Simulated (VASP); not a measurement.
All values below come from r2SCAN meta-GGA, VASP's PBE PAW potentials (set 64) (plane waves; VASP).

Input for VASP

File POSCAR:
```
Ge2Pt
1
    5.7812110091     0.0000000000     0.0000000000
   -0.0000000000     6.2148654024     0.0000000000
    0.0000000000     0.0000000000     2.9494286785
Ge Pt
4 2
Direct
  0.8323377167   0.3729717611   0.0000000000
  0.1676622833   0.6270282389   0.0000000000
  0.3323377167   0.1270282389   0.5000000000
  0.6676622833   0.8729717611   0.5000000000
  0.0000000000   0.0000000000   0.0000000000
  0.5000000000   0.5000000000   0.5000000000
```

INCAR:
```
# general
SYSTEM  = Ge2Pt
PREC    = Accurate
ENCUT   = 400
LREAL   = .FALSE.
LASPH   = .TRUE.

# electronic loop
EDIFF   = 1E-6
NELM    = 100
ALGO    = Normal
LMAXMIX = 6
LMIXTAU = .TRUE.

# smearing
ISMEAR  = 1
SIGMA   = 0.1

# functional
METAGGA = R2SCAN

# ions
IBRION  = 2
NSW     = 60
ISIF    = 3
EDIFFG  = -0.02

# output
LWAVE   = .FALSE.
LCHARG  = .FALSE.
```

**KPOINTS**
```
K-points
0
gamma
  5 5 9
```

POTCAR, in this order: Ge_d Pt (PBE.64 set). Program: vasp_std.

Output

File OUTCAR:
```
 ion  position               nearest neighbor table
   1  0.832  0.373  0.000-   2 2.50   5 2.51   6 2.55   6 2.55
   2  0.168  0.627  0.000-   1 2.50   5 2.51   6 2.55   6 2.55
   3  0.332  0.127  0.500-   4 2.50   6 2.51   5 2.55   5 2.55
   4  0.668  0.873  0.500-   3 2.50   6 2.51   5 2.55   5 2.55
   5  0.000  0.000  0.000-   1 2.51   2 2.51   3 2.55   4 2.55   3 2.55   4 2.55
   6  0.500  0.500  0.500-   3 2.51   4 2.51   1 2.55   2 2.55   1 2.55   2 2.55
  LATTYP: Found a simple orthorhombic cell.
 ALAT       =     2.9494286785
 B/A-ratio  =     1.9601121571
 C/A-ratio  =     2.1071421214
 Subroutine PRICEL returns:
 Original cell was already a primitive cell.
 Subroutine GETGRP returns: Found  8 space group operations
The static configuration has the point symmetry C_2h.
 The point group associated with its full space group is D_2h.
The dynamic configuration has the point symmetry C_2h.
 Subroutine INISYM returns: Found  8 space group operations
 Subroutine IBZKPT returns following result:
 Found     45 irreducible k-points:

 Following reciprocal coordinates:
            Coordinates               Weight
  0.000000  0.000000  0.000000      1.000000
  0.200000  0.000000  0.000000      2.000000
...
```

### OSZICAR
```
       N       E                     dE             d eps       ncg     rms          rms(c)
DAV:   1     0.672261318620E+03    0.67226E+03   -0.31023E+04  5125   0.406E+03
DAV:   2    -0.281970690335E+02   -0.70046E+03   -0.68086E+03  4066   0.974E+02
DAV:   3    -0.163743929201E+03   -0.13555E+03   -0.13091E+03  4280   0.225E+02
DAV:   4    -0.173060145221E+03   -0.93162E+01   -0.91653E+01  4855   0.669E+01
DAV:   5    -0.173292356641E+03   -0.23221E+00   -0.23185E+00  4568   0.113E+01    0.156E+01
DAV:   6    -0.164820114280E+03    0.84722E+01   -0.19572E+01  4330   0.224E+01    0.103E+01
DAV:   7    -0.160466993571E+03    0.43531E+01   -0.23347E+00  4348   0.102E+01    0.429E+00
DAV:   8    -0.160270382322E+03    0.19661E+00   -0.11065E+00  4865   0.431E+00    0.170E+00
DAV:   9    -0.160311488728E+03   -0.41106E-01   -0.15249E-01  4449   0.277E+00    0.536E-01
DAV:  10    -0.160438857463E+03   -0.12737E+00   -0.11728E-01  4165   0.171E+00    0.172E-01
DAV:  11    -0.160444545554E+03   -0.56881E-02   -0.20565E-02  4255   0.857E-01    0.976E-02
DAV:  12    -0.160447732142E+03   -0.31866E-02   -0.10565E-02  4250   0.667E-01    0.852E-02
DAV:  13    -0.160451959886E+03   -0.42277E-02   -0.20794E-03  4395   0.264E-01    0.204E-02
DAV:  14    -0.160452094935E+03   -0.13505E-03   -0.23255E-04  4450   0.863E-02    0.889E-03
DAV:  15    -0.160452152634E+03   -0.57699E-04   -0.39913E-05  4478   0.456E-02    0.394E-03
DAV:  16    -0.160452155384E+03   -0.27500E-05   -0.53505E-06  3838   0.181E-02    0.138E-03
DAV:  17    -0.160452155232E+03    0.15180E-06   -0.98654E-07  2785   0.941E-03
   1 F= -.16045216E+03 E0= -.16045203E+03  d E =-.160452E+03
       N       E                     dE             d eps       ncg     rms          rms(c)
DAV:   1    -0.160453874624E+03   -0.17192E-02   -0.96245E-02  4429   0.185E+00    0.267E-01
DAV:   2    -0.160452907750E+03    0.96687E-03   -0.47716E-03  5276   0.915E-01    0.160E-01
DAV:   3    -0.160452326984E+03    0.58077E-03   -0.88263E-04  5863   0.389E-01    0.408E-02
DAV:   4    -0.160452357121E+03   -0.30137E-04   -0.43206E-04  4627   0.154E-01    0.182E-02
DAV:   5    -0.160452360310E+03   -0.31894E-05   -0.39452E-05  4482   0.633E-02    0.949E-03
DAV:   6    -0.160452359916E+03    0.39444E-06   -0.49332E-06  3702   0.227E-02
   2 F= -.16045236E+03 E0= -.16045221E+03  d E =-.204683E-03
```

OUTCAR:
```
------------------------ aborting loop because EDIFF is reached ----------------------------------------
  FORCE on cell =-STRESS in cart. coord.  units (eV):
  Direction    XX          YY          ZZ          XY          YZ          ZX
  --------------------------------------------------------------------------------------
  Total        0.0414960     -0.0731721      0.0821201     -0.0000000      0.0000000      0.0000000
  in kB        0.6272527     -1.1060688      1.2413273     -0.0000000      0.0000000      0.0000000
  external PRESSURE =       0.2541704 kB  Pullay stress =       0.0000000 kB
  volume of cell :      105.99
      direct lattice vectors                 reciprocal lattice vectors
     5.775029047  0.000000000  0.000000000     0.173159302  0.000000000  0.000000000
    -0.000000000  6.223819309  0.000000000     0.000000000  0.160673045  0.000000000
     0.000000000  0.000000000  2.948918083     0.000000000  0.000000000  0.339107419
 POSITION                                       TOTAL-FORCE (eV/Angst)
 -----------------------------------------------------------------------------------
      4.80615      2.32269      0.00000         0.006138      0.000657      0.000000
      0.96888      3.90112      0.00000        -0.006138     -0.000657      0.000000
      1.91863      0.78922      1.47446         0.006138     -0.000657     -0.000000
      3.85640      5.43460      1.47446        -0.006138      0.000657      0.000000
      0.00000      0.00000      0.00000         0.000000      0.000000      0.000000
      2.88751      3.11191      1.47446         0.000000      0.000000      0.000000
 -----------------------------------------------------------------------------------
    total drift:                                0.000000      0.000000      0.000000
  FREE ENERGIE OF THE ION-ELECTRON SYSTEM (eV)
  ---------------------------------------------------
  free  energy   TOTEN  =      -160.4523599156 eV

  energy  without entropy=     -160.4519128119  energy(sigma->0) =     -160.45221088

 reached required accuracy - stopping structural energy minimisation
```
(Selected blocks of OUTCAR.)

File CONTCAR:
```
Ge2Pt
   1.00000000000000
     5.7750290473346171    0.0000000000000000    0.0000000000000000
    -0.0000000000000000    6.2238193094535657    0.0000000000000000
     0.0000000000000000    0.0000000000000000    2.9489180829842203
  Ge              Pt
     4     2
Direct
     0.8322289848288151    0.3731943977327113    0.0000000000000000
     0.1677710151711848    0.6268056022672887    0.0000000000000000
     0.3322289848288152    0.1268056022672887    0.5000000000000000
     0.6677710151711849    0.8731943977327113    0.5000000000000000
     0.0000000000000000    0.0000000000000000    0.0000000000000000
     0.5000000000000000    0.5000000000000000    0.5000000000000000
```

The structure comes from a computed database's Ge2Pt entry (Pnnm); how it stands against other phases isn't given here. This run relaxes it. Symmetry was kept, so distortions that lower it aren't found. The start is the result of an earlier pass.
